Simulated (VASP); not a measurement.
Data:

```
CELL_PARAMETERS angstrom
      3.84000     0.00000     0.00000
      0.00000     3.84000     0.00000
      0.00000     0.00000     3.84000
ATOMIC_POSITIONS crystal
  Tl 0.00000 0.00000 0.00000
  Cl 0.50000 0.50000 0.50000
```

Method: MS2 meta-GGA, VASP's PBE PAW potentials (set 64) (plane waves; VASP). Numerical set-up: 520 eV cut-off, 6×6×6 Γ-centred mesh, Gaussian smearing of 0.050 eV, potentials Tl_d Cl.

Energy and stress use the plane-wave basis of the starting cell.

Task: The ions, cell shape and volume are relaxed. Give the cell that the relaxation ends in.

Result: 
```
CELL_PARAMETERS angstrom
      3.81053     0.00000     0.00000
      0.00000     3.81053     0.00000
      0.00000     0.00000     3.81053
ATOMIC_POSITIONS crystal
  Tl 0.00000 0.00000 0.00000
  Cl 0.50000 0.50000 0.50000
```
Space group Pm-3m (221), at a tolerance of 0.03 Å.

Task: How do energy and volume change from the first to the last step?

Result: The energy (σ→0) changes by -1.2 meV/atom and the volume by -2.3 %, in 3 ionic steps.

| step | E(σ→0) (eV) | max force (eV/Å) | pressure (GPa) | volume (Å³) |
|---|---|---|---|---|
| 1 | 8.7120 | 0.000 | -0.61 | 56.62 |
| 2 | 8.7097 | 0.000 | -0.19 | 55.74 |
| 3 | 8.7095 | 0.000 | 0.01 | 55.33 |

The compound is TlCl in the CsCl type structure. This run relaxes it. Symmetry was kept, so distortions that lower it aren't found.
